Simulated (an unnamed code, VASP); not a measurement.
**W4N (N/W(110)): VASP beside the unnamed code**

Wanted: the spread between two codes on one cell, functional and k mesh. Of the first pair: The structure shown is the start of the unnamed-code relaxation below; VASP solves that cell, so the two are compared at the walk's first step.

Calculated with the unnamed code; plane waves, with VASP 6.6.1 beside it; PBE.

## Step 1: Starting point

The cell holds 5 atoms: 4 W and 1 N. Cell: a = 2.737 Å, b = 2.737 Å, c = 26.557 Å, α = 90.0°, β = 90.0°, γ = 70.5°. Vacuum lies along c.

## Step 2: unnamed code: relaxation, PBE

The unnamed code runs on its default PAW (the set named soft_2) files.

The two programs are compared at the cell with which this relaxation starts, whose forces are those of its first step.

Input file input.yaml:

```yaml
crystal:
  lattice:
    - [2.2344574285, -1.58, 0.0]
    - [2.2344574285, 1.58, 0.0]
    - [0.0, 0.0, 26.5566077499]
  atoms:
    - { symbol: W, position: [0.0, 0.0, 0.3388987059] }
    - { symbol: W, position: [0.5, 0.5, 0.4230381205] }
    - { symbol: W, position: [0.0, 0.0, 0.5086038405] }
    - { symbol: W, position: [0.5, 0.5, 0.5911508627] }
    - { symbol: "N", position: [0.84, 0.84, 0.6611012941] }
kpoints:
  mp_grid: { grid: [12, 12, 1] }
hamiltonian:
  xc: pbe
scf:
  occupations: { method: fermi_dirac, width: 0.1 }
  convergence: { dr2_threshold: 1.0e-08 }
efield:
  axis: 3
  dipole_correction: true
  ramp_position: 0.97
  ramp_width: 0.06
relax:
  f_tol: 0.02
  max_steps: 60
  constraints: [{ sites: [0, 1] }]
output:
  write_potential: true
  write_density: true
  volumetric_format: npy
```

On the command line:

```
$ dft run input.yaml --threads 4 --pin off --max-ram 16384MiB --backend cpu --events-out ev --progress --plain --runs-dir out
```

Numbers of over 12 decimals in the logs are rounded to 6 here.

What it wrote:

```text
Engine: dft, aarch64-unknown-linux-gnu
Pseudopotentials: kind: paw
Pseudopotential: W, paw, valence charge 14, recommended cutoff 420 eV (normal), W.paw
Pseudopotential: N, paw, valence charge 5, recommended cutoff 420 eV (normal), N.paw
Functional definition: PBE
  parameter kappa = 0.804
  parameter beta = 0.066725
  exchange = pbe_x(kappa = kappa, mu = beta*pi^2/3)
  correlation = pbe_c(beta = beta)
Crystal: 5 atoms, lattice volume = 187.513 Å³
Basis set: ecut = 420 eV, 3719 PW (Γ), exchange–correlation on 40×40×360 points (8 copies of the dense FFT grid, shifted against one another)
Bands: 37, of which v1, the nominal top of the filled ones, is band 31 counted from 1 (30 counted from 0)
Symmetry: 2 space group operations
Space group: Cm (ITA 8), of the structure as read, at distance tolerance 5.7e-5 Å
k-points: 43 of 144 (time reversal used)
Non-local potential: W, projectors of the file, l = 0: 3, l = 1: 2, l = 2: 2, l = 3: 1
Non-local potential: N, projectors of the file, l = 0: 2, l = 1: 2, l = 2: 1
PAW form: soft (Blöchl's): semilocal exchange-correlation on the pseudo side does not see the compensation charge
PAW one-centre angular grid: W, 590 points (default); XC on 64 Gauss nodes
PAW one-centre angular grid: N, 110 points (default); XC on 64 Gauss nodes
Initial density: superposition of atomic densities (neutral atoms: chi_scale 0, normalization atom), corrected by the library's trained network
Initial wavefunctions: pseudopotential atomic-orbital guess
Functional: x = pbe(κ = 0.804, μ = 0.219515), c = pbe(β = 0.066725)
SCF iter   1: F=—  HF=-41918.427772 eV  |F-HF|=—  |Δ(HF+E_count)|=         —  Δρ=6.89e-3  dr2=1.22e0  ethr=1.77e-3  p=-0.104 e·Å  D=-1.00e-1 V/Å  ΔV_dip=2.67 eV  dr2_dipole=2.04e-1  V_vac-E_F(+/−)=7.73/5.06 eV  ⟨swp⟩=8.5  Hψ=8133  notcnv=0
efield: sawtooth ramp at fractional position 0.9700 (set: `efield.ramp_position`, or a place that a band, a saddle search or an elastic batch's reference lends), width 0.0600; the density the first Hamiltonian is built on has a dipole p = -0.104 e·Å; the dipole correction subtracts the counter field D = -1.00e-1 V/Å, which shifts the + side's vacuum level by +2.67 eV against the − side's; the planar-averaged density in the ramp window peaks in size at 1.5e-5 e/Å³
preconditioner: auto → LDOS  [metal: Δε(μ)=0.026 eV  Ē_g=5.321 eV  σ=0.100 eV  W_gap=0.06  n_scr=18 (ndim 8)  ℏωp=14.6 eV  f_vac=0.553  D(μ)=3.26/eV (n_scr^D=14)  β→1.0]
SCF iter   2: F=—  HF=-41918.397783 eV  |F-HF|=—  |Δ(HF+E_count)|=   3.00e-2  Δρ=3.35e-3  dr2=1.74e-1  ethr=1.77e-3  p=-0.112 e·Å  D=-1.08e-1 V/Å  ΔV_dip=2.86 eV  dr2_dipole=1.04e-2  V_vac-E_F(+/−)=7.75/4.89 eV  ⟨swp⟩=1.9  Hψ=2041  notcnv=0
SCF iter   3: F=—  HF=-41918.387770 eV  |F-HF|=—  |Δ(HF+E_count)|=   1.00e-2  Δρ=4.95e-4  dr2=1.34e-3  ethr=2.86e-4  p=-0.111 e·Å  D=-1.07e-1 V/Å  ΔV_dip=2.84 eV  dr2_dipole=2.57e-5  V_vac-E_F(+/−)=7.74/4.90 eV  ⟨swp⟩=1.9  Hψ=1820  notcnv=0
SCF iter   4: F=—  HF=-41918.388401 eV  |F-HF|=—  |Δ(HF+E_count)|=   6.30e-4  Δρ=2.05e-4  dr2=3.50e-4  ethr=2.20e-6  p=-0.111 e·Å  D=-1.07e-1 V/Å  ΔV_dip=2.85 eV  dr2_dipole=6.23e-7  V_vac-E_F(+/−)=7.75/4.90 eV  ⟨swp⟩=3.6  Hψ=3437  notcnv=0
SCF iter   5: F=—  HF=-41918.388409 eV  |F-HF|=—  |Δ(HF+E_count)|=   8.54e-6  Δρ=5.81e-5  dr2=1.71e-5  ethr=5.74e-7  p=-0.111 e·Å  D=-1.07e-1 V/Å  ΔV_dip=2.85 eV  dr2_dipole=4.24e-6  V_vac-E_F(+/−)=7.75/4.90 eV  ⟨swp⟩=1.8  Hψ=1870  notcnv=0
SCF iter   6: F=—  HF=-41918.388389 eV  |F-HF|=—  |Δ(HF+E_count)|=   2.04e-5  Δρ=2.57e-5  dr2=6.11e-6  ethr=2.81e-8  p=-0.111 e·Å  D=-1.07e-1 V/Å  ΔV_dip=2.85 eV  dr2_dipole=5.91e-7  V_vac-E_F(+/−)=7.76/4.90 eV  ⟨swp⟩=2.9  Hψ=3034  notcnv=0
SCF iter   7: F=—  HF=-41918.388459 eV  |F-HF|=—  |Δ(HF+E_count)|=   6.97e-5  Δρ=8.67e-6  dr2=8.41e-7  ethr=1.00e-8  p=-0.111 e·Å  D=-1.07e-1 V/Å  ΔV_dip=2.85 eV  dr2_dipole=9.08e-8  V_vac-E_F(+/−)=7.76/4.90 eV  ⟨swp⟩=1.6  Hψ=1851  notcnv=0
SCF iter   8: F=—  HF=-41918.388459 eV  |F-HF|=—  |Δ(HF+E_count)|=   2.94e-8  Δρ=2.27e-6  dr2=6.73e-8  ethr=1.38e-9  p=-0.111 e·Å  D=-1.07e-1 V/Å  ΔV_dip=2.85 eV  dr2_dipole=2.43e-8  V_vac-E_F(+/−)=7.76/4.90 eV  ⟨swp⟩=2.1  Hψ=2239  notcnv=0
SCF iter   9: F=-41918.388459 eV  HF=-41918.388459 eV  |F-HF|=2.83e-9  |Δ(HF+E_count)|=   1.04e-8  Δρ=7.56e-7  dr2=5.75e-9  ethr=1.64e-11  p=-0.111 e·Å  D=-1.07e-1 V/Å  ΔV_dip=2.85 eV  dr2_dipole=4.27e-10  V_vac-E_F(+/−)=7.76/4.90 eV  ⟨swp⟩=11.8  Hψ=12981  notcnv=0
SCF 1 converged in 9 iterations: F = -41918.388459 eV  dr2 = 5.75e-9
  greatest PAW one-centre occupation: 1.000 electrons in one spin orbital (limit 2), on the W atom at site 0 (counted from 0), in its partial waves of l = 0
relax step   1: F+E_penalty+E_count = -41918.38845865 eV  Δ(F+E_penalty+E_count) = +0.000e0 eV  max|allowed force component| = 4.704e0 eV/Å  Δτ_max = 0.0000 Å  (9 SCF iters, accepted)
[...]
relax step   6: F+E_penalty+E_count = -41921.28399846 eV  Δ(F+E_penalty+E_count) = -3.449e-3 eV  max|allowed force component| = 5.161e-2 eV/Å  Δτ_max = 0.0637 Å  (8 SCF iters, accepted)
[...]
relax step   7: F+E_penalty+E_count = -41921.28439011 eV  Δ(F+E_penalty+E_count) = -3.917e-4 eV  max|allowed force component| = 5.365e-3 eV/Å  Δτ_max = 0.0160 Å  (7 SCF iters, accepted)
NSCF: frozen V_eff on 43 k-points
the band table was solved once a step of the walk had ended and its energy, with any forces and stress, was formed, with the checks that follow a solve (7612 applications of the Hamiltonian). They found nothing against the state; the energy, forces and stress were not computed again (output.eigenvalues in the input reference)
WARN: The input density's exchange-correlation potential varies sharply where the density is thin. Do not read a vacuum level from v_tot or v_xc, or from such a field of the output density. On a cell that repeats whose density bears no net charge and no dipole along the vacuum's axis use v_es (v_loc + v_h of the components); under efield.dipole_correction with no amplitude use v_es + v_field, which holds any external [...]
SCF converged after 7 iterations
Free energy (F): -41921.284390 eV
Harris-Foulkes:  -41921.284390 eV  (|F-HF|=1.28e-8)
Internal energy: -41921.188640 eV  (E = F + TS)
E sigma→0 (E₀):  -41921.236515 eV
Entropy (-TS):   -0.095750 eV (-19.150 meV/atom)
Fermi energy:    4.384344 eV
Dipole field:    D = -0.062046 V/Å  (p = -0.064296 e·Å, saw-weighted, corrected)
Work function:   Φ+ = 6.5003 eV   Φ− = 4.8526 eV
Levels:          The Fermi level and band energies are counted from a zero that moves with the ramp; work functions are not
--- Per-component energies (eV) ---
  E_band       = -1358.627605
  E_kinetic    = 1928.263450
  E_local      = -88868.968585  (includes V_loc(G=0)·N_el)
  E_nonlocal   = 49.097243
  E_hartree    = 43541.075087
  E_xc         = -1125.775564
  E_vxc        = -1028.699062  (∫ρ·V_xc dr)
  E_paw        = -34376.891560  (= ΣΔE_a)
  E_vpaw       = -518.515567  (= ΣTr[D̂ρ^β])
  E_aug_tail   = -0.000168  (compensation charges beyond the density's cutoff)
  E_efield     = 0.001995  (sawtooth field / dipole correction)
  E_vefield    = -1.952985  (∫n·V_field dr)
  E_ewald      = 36932.009462
  E_smearing   = -0.095750  (= −TS)
  E_closure    = 0.000000  (closes the sum)
  Σ components = -41921.284390   (vs F -41921.284390, Δ=0.00e0)
--- Forces (eV/Å), atoms counted from 1 ---
  atom   1  W     -0.00131493     0.00000000     0.42029778
  atom   2  W     -0.00217602    -0.00000000    -0.42001988
  atom   3  W      0.00536546     0.00000000    -0.00053233
  atom   4  W     -0.00065423    -0.00000000     0.00212930
  atom   5  N     -0.00123148    -0.00000000    -0.00187957
  max |Σ_I F_I| component: 1.12e-5 eV/Å
--- Band table (eV; the first three rows and the last of 43) ---
  k-point 0: bands = [... 27 lower, 3.0188, 3.1448, 3.3824, 4.3215, 4.5728, 5.4818, 6.2603, 6.3721, ... 2 higher]
  k-point 1: bands = [... 27 lower, 2.8624, 3.0752, 3.5403, 4.2105, 4.4941, 5.4549, 6.1208, 6.2820, ... 2 higher]
  k-point 2: bands = [... 27 lower, 2.6595, 2.9375, 3.4520, 4.1634, 4.8090, 5.4793, 6.0334, 6.0897, ... 2 higher]
  k-point 42: bands = [... 27 lower, 4.0064, 4.5496, 5.3241, 5.7165, 6.0922, 6.7929, 6.8303, 8.7112, ... 2 higher]
--- Relaxed structure (7 steps of the walk, 7 accepted, 0 SCFs on fresh bases) ---
  F+E_penalty+E_count = -41921.28439011 eV   max|allowed force component| = 5.365e-3 eV/Å
  atoms:
    - { symbol: W, position: [0.0, 0.0, 0.338899] }
    - { symbol: W, position: [0.5, 0.5, 0.4230381205] }
    - { symbol: W, position: [0.00190863, 0.00190863, 0.508522] }
    - { symbol: W, position: [0.514183, 0.514183, 0.596143] }
    - { symbol: N, position: [0.892673, 0.892673, 0.635979] }
```

Elapsed: 53 s, on 4 threads of Arm Neoverse V1, shared host; peak memory 0.59 GiB.

## Step 3: VASP: single point, PBE, start cell, pair 1

The same cell, functional, mesh and smearing now go to VASP, with its own data sets.

Lines of VASP's logs that name or quote its potential files are left out.

Input file INCAR:

```
SYSTEM = W4N
PREC = Accurate
ENCUT = 520
EDIFF = 1E-06
NELM = 120
ISMEAR = -1
SIGMA = 0.1
LREAL = .FALSE.
ALGO = Normal
GGA = PE
NBANDS = 20
LASPH = .TRUE.
LORBIT = 11
LWAVE = .FALSE.
LCHARG = .FALSE.
ISIF = 2
LDIPOL = .TRUE.
IDIPOL = 3
DIPOL = 0.5 0.5 0.506
LVHAR = .TRUE.
GGA_COMPAT = .FALSE.
NELMDL = -8
KPAR = 4
```

Input file POSCAR:

```
W4N
1.0
    2.2344574285     -1.5800000000      0.0000000000
    2.2344574285      1.5800000000      0.0000000000
    0.0000000000      0.0000000000     26.5566077499
W N
4 1
Direct
    0.0000000000      0.0000000000      0.3388987059
    0.4999999041      0.4999999041      0.4230381043
    0.0000000000      0.0000000000      0.5086038521
    0.4999999041      0.4999999041      0.5911508784
    0.8399998926      0.8399998926      0.6611013035
```

Input file KPOINTS:

```
Automatic mesh
0
Gamma
12 12 1
0 0 0
```

PAW data sets: W and N (PBE family, release 64).

On the command line:

```
$ mpirun -np 4 vasp_std
```

What it wrote:

```text
[banner, memory and clock lines left out]
running    4 mpi-ranks, on    1 nodes
 distrk:  each k-point on    1 cores,    4 groups
 distr:  one band on    1 cores,    1 groups

 POSCAR found type information on POSCAR W N
 POSCAR found :  2 types and       5 ions
 LDA part: xc-table for (Slater+PW92), standard interpolation
 POSCAR, INCAR and KPOINTS ok, starting setup
 FFT: planning ... GRIDC
 FFT: planning ... GRID_SOFT
 FFT: planning ... GRID
 WAVECAR not read
 entering main loop
       N       E                     dE             d eps       ncg     rms          rms(c)
DAV:   1     0.161989615547E+03    0.16199E+03   -0.10984E+04  1720   0.113E+03
DAV:   2    -0.402871309826E+02   -0.20228E+03   -0.19455E+03  2532   0.262E+02
DAV:   3    -0.592380323927E+02   -0.18951E+02   -0.17940E+02  2212   0.772E+01
DAV:   4    -0.604070424806E+02   -0.11690E+01   -0.10918E+01  2912   0.169E+01
DAV:   5    -0.604423370810E+02   -0.35295E-01   -0.34149E-01  2576   0.244E+00
DAV:   6    -0.604434652468E+02   -0.11282E-02   -0.11177E-02  2912   0.369E-01
DAV:   7    -0.604435337307E+02   -0.68484E-04   -0.68037E-04  2588   0.550E-02
DAV:   8    -0.604435398219E+02   -0.60911E-05   -0.60655E-05  2568   0.988E-03    0.393E+01
DAV:   9    -0.151615735898E+03   -0.91172E+02   -0.89655E+02  3308   0.116E+02    0.421E+01
DAV:  10    -0.111238235952E+03    0.40377E+02   -0.19477E+03  3268   0.117E+02    0.409E+01
DAV:  11    -0.593958361099E+02    0.51842E+02   -0.35508E+02  2760   0.997E+01    0.178E+01
DAV:  12    -0.560179679542E+02    0.33779E+01   -0.94687E+01  2772   0.449E+01    0.928E+00
DAV:  13    -0.558926855880E+02    0.12528E+00   -0.16162E+01  2748   0.220E+01    0.623E+00
DAV:  14    -0.559634904338E+02   -0.70805E-01   -0.13944E+00  2704   0.689E+00    0.534E+00
[...]
DAV:  31    -0.555377134592E+02   -0.17271E-04   -0.56454E-06  2216   0.152E-02    0.231E-02
DAV:  32    -0.555377242607E+02   -0.10801E-04   -0.64234E-06  2160   0.124E-02    0.150E-02
DAV:  33    -0.555377300723E+02   -0.58116E-05   -0.12776E-06  1468   0.740E-03    0.120E-02
DAV:  34    -0.555377350866E+02   -0.50143E-05   -0.80337E-07  1384   0.533E-03    0.660E-03
DAV:  35    -0.555377362096E+02   -0.11230E-05   -0.75522E-07  1408   0.384E-03    0.551E-03
DAV:  36    -0.555377398080E+02   -0.35984E-05   -0.64820E-07  1296   0.487E-03    0.386E-03
DAV:  37    -0.555377414725E+02   -0.16645E-05   -0.24435E-07  1244   0.329E-03    0.280E-03
DAV:  38    -0.555377423984E+02   -0.92586E-06   -0.10436E-07  1156   0.188E-03
   1 F= -.55537742E+02 E0= -.55482628E+02  d E =-.110228E+00
```

OUTCAR, selected parts (step 3):

```text
ion  position               nearest neighbor table
   1  0.000  0.000  0.339-   2 2.74   2 2.74   2 3.16   2 3.16
   2  0.500  0.500  0.423-   1 2.74   1 2.74   3 2.77   3 2.77   1 3.16   1 3.16   3 3.19   3 3.19

  LATTYP: Found a base centered orthorhombic cell.
 ALAT       =     3.1600000000
 B/A-ratio  =     1.4142135623
 C/A-ratio  =     8.4039897943

 Subroutine GETGRP returns: Found  2 space group operations
 (whereof  2 operations were pure point group operations)

The static configuration has the point symmetry C_1h.

 Found     43 irreducible k-points:

   k-points           NKPTS =     43   k-points in BZ     NKDIM =     43   number of bands    NBANDS=     20

   dimension x,y,z NGX =    20 NGY =   20 NGZ =  200
   dimension x,y,z NGXF=    40 NGYF=   40 NGZF=  400

   ENCUT  =  520.0 eV  38.22 Ry    6.18 a.u.   5.09  5.09 49.38*2*pi/ulx,y,z

   NELECT =      29.0000    total number of electrons

 k-points in reciprocal lattice and weights: Automatic mesh
   0.00000000  0.00000000  0.00000000       0.007
   0.08333333 -0.00000000  0.00000000       0.028
   0.16666667  0.00000000  0.00000000       0.028
   0.25000000  0.00000000  0.00000000       0.028
   0.33333333 -0.00000000  0.00000000       0.028
   0.41666667  0.00000000  0.00000000       0.028
   0.50000000  0.00000000  0.00000000       0.014
   0.08333333  0.08333333  0.00000000       0.014
   0.16666667  0.08333333  0.00000000       0.028
[...]
-0.41666667  0.41666667  0.00000000       0.014
   0.50000000  0.50000000  0.00000000       0.007

 dipolmoment           0.000000      0.000000      0.110898 electrons x Angstroem

 average (electrostatic) potential at core
       1 -46.8028       2 -46.9027       3 -46.7605       4 -47.1623       5 -70.3195

 E-fermi :  -1.1406

 k-point     1 :       0.0000    0.0000    0.0000
  band No.  band energies     occupation
    ...
     10      -2.6101      2.00000
     11      -2.5399      2.00000
     12      -2.3438      1.99999
     13      -2.2106      1.99995
     14      -1.8367      1.99811
     15      -0.9221      0.20217
     16      -0.6569      0.01574
     17      -0.4322      0.00168
     18       0.2242      0.00000
     19       0.6282      0.00000
    ...

 k-point     2 :       0.0833   -0.0000    0.0000
  band No.  band energies     occupation
    ...
     11      -2.6242      2.00000
     12      -2.4791      2.00000
     13      -2.1851      1.99994
     14      -1.7233      1.99413
     15      -1.2847      1.61721
     16      -0.6480      0.01441
     17      -0.4732      0.00252
     18       0.2252      0.00000
     19       0.4593      0.00000
     20       0.6186      0.00000

 k-point     3 :       0.1667    0.0000    0.0000
  band No.  band energies     occupation
    ...
     11      -2.8582      2.00000
     12      -2.7702      2.00000
     13      -2.1426      1.99991
     14      -1.8494      1.99833
     15      -1.3287      1.73552
     16      -0.7372      0.03478
     17      -0.4913      0.00302
     18       0.3165      0.00000
     19       0.4110      0.00000
     20       0.5309      0.00000

  Total       -3.9343525     -4.7842488     -8.8492059      0.0000000      0.0000000     -0.5436251
  in kB      -33.6164683    -40.8782758    -75.6106752      0.0000000      0.0000000     -4.6449212
  external PRESSURE =     -50.0351398 kB  Pullay stress =       0.0000000 kB

  energy-cutoff  :      520.00
  volume of cell :      187.51
      direct lattice vectors                 reciprocal lattice vectors
     2.234457428 -1.580000000  0.000000000     0.223767969 -0.316455696  0.000000000
     2.234457428  1.580000000  0.000000000     0.223767969  0.316455696  0.000000000
     0.000000000  0.000000000 26.556607750     0.000000000  0.000000000  0.037655412

 POSITION                                       TOTAL-FORCE (eV/Angst)
 -----------------------------------------------------------------------------------
      0.00000      0.00000      9.00000        -0.005075      0.000000      0.522996
      2.23446      0.00000     11.23446        -0.039550      0.000000     -0.359453
      0.00000      0.00000     13.50679        -0.059159      0.000000     -0.437350
      2.23446      0.00000     15.69896         0.579872      0.000000      4.508582
      3.75389      0.00000     17.55661        -0.476088      0.000000     -4.234775
 -----------------------------------------------------------------------------------
    total drift:                                0.000422     -0.000000      0.000069

  FREE ENERGIE OF THE ION-ELECTRON SYSTEM (eV)
  ---------------------------------------------------
  free  energy   TOTEN  =       -55.5377423984 eV

  energy  without entropy=      -55.4275142710  energy(sigma->0) =      -55.48262833

 vacuum level on the upper side and lower side of the slab         6.619         3.777

 total charge
# of ion       s       p       d       tot
------------------------------------------
    1        0.676   0.532   4.037   5.246
    2        0.675   0.704   4.154   5.533
    3        0.680   0.717   4.191   5.588
    4        0.632   0.650   4.025   5.307
    5        1.368   1.947   0.000   3.315
--------------------------------------------------
tot          4.032   4.550  16.407  24.989

[... 3 further parts left out ...]
```

This run has no spin polarisation, so a moment on W, if there is one, isn't seen. Its electron count is odd, so without a moment it is a metal by construction. The data set W keeps the semicore shell frozen, which is cheaper and a little less accurate.

## Step 4: Differences

Known differences besides the potentials themselves: the data sets hold 61 valence electrons in the unnamed code (on its default PAW (the set named soft_2) files) and 29 in VASP; the cutoff is 420 eV in the unnamed code and 520 eV in VASP. Total energies have different zeros and are not compared.

Forces (eV/Å; atoms numbered as in POSCAR):

| atom | unnamed code x, y, z | VASP x, y, z |
| --- | --- | --- |
| W1 | -0.005, 0.000, 0.346 | -0.005, 0.000, 0.523 |
| W2 | -0.040, 0.000, -0.313 | -0.040, 0.000, -0.359 |
| W3 | -0.061, 0.000, -0.509 | -0.059, 0.000, -0.437 |
| W4 | 0.580, 0.000, 4.704 | 0.580, 0.000, 4.509 |
| N5 | -0.474, 0.000, -4.228 | -0.476, 0.000, -4.235 |

The forces differ by 71 meV/Å r.m.s., which is 4.4 % of the r.m.s. force of 1.621 eV/Å (both taken over all components). Where the cell holds vacuum, a pressure given here is an average over it and none of the material.

## Step 5: Further runs

Further runs change the set-up of one program: the unnamed code's method, potentials or start, or VASP's data sets, cutoff or form of LDA. The table gives that difference for each run.

| run | r.m.s. force difference (meV/Å) |
| --- | --- |
| as above | 71 |
| VASP with the data sets W_sv and N | 11 |

## Step 6: unnamed code: relaxation, PBE

This run makes the geometry at which the two programs are then compared.

The structure compared here is the end of the unnamed-code relaxation.

This is the run of step 2 again, met here at its other cell.

[end of part 1 of 2]

[Lines on the potential files, build, host, timing and source positions are cut from VASP's logs without a mark.]

[Logs are printed without paths, hosts, clocks, repeated set-up lines and the standing remarks that a program may print on its own settings, such as how far it seeks lower states.]

[Hosts, paths, dates, database ids (printed as entryN), source tags and the programs' standing remarks are cut or masked in the printed files.]

[VASP runs that did not converge can be left out without a line of their own.]
